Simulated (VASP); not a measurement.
A convergence study with VASP on PtAl₂ (fluorite): one setting is varied, all else stays as given below, so the limit is that of these other settings. Each run relaxes cell and ions from the cell shown.

```
Al2Pt
1.0
    0.00000     2.95500     2.95500
    2.95500     0.00000     2.95500
    2.95500     2.95500     0.00000
Al Pt
2 1
Direct
  0.25000   0.25000   0.25000
  0.75000   0.75000   0.75000
  0.00000   0.00000   0.00000
```

Method: PBE GGA, VASP's PBE PAW potentials (set 64) (plane waves; VASP). The tightest run used: 550 eV cut-off, 13×13×13 Γ-centred mesh, first-order Methfessel-Paxton smearing of 0.10 eV, potentials Al Pt.

| setting | relaxed volume (Å³/atom) | E (eV/atom) | irreducible k-points |
|---|---|---|---|
| 2×2×2 mesh | 16.964 | -5.4173 | 3 |
| 3×3×3 mesh | 17.429 | -5.4441 | 4 |
| 4×4×4 mesh | 17.552 | -5.4076 | 8 |

Q: These are the cheaper rows. Estimate the results at 13×13×13 mesh, and how far the last row shown lies from them.

A: 
| quantity | tightest run | last row shown is off by |
|---|---|---|
| relaxed volume (Å³/atom) | 17.494 | 0.058 |
| E (eV/atom) | -5.4186 | 0.0110 |

The compound is PtAl2 in the fluorite structure.
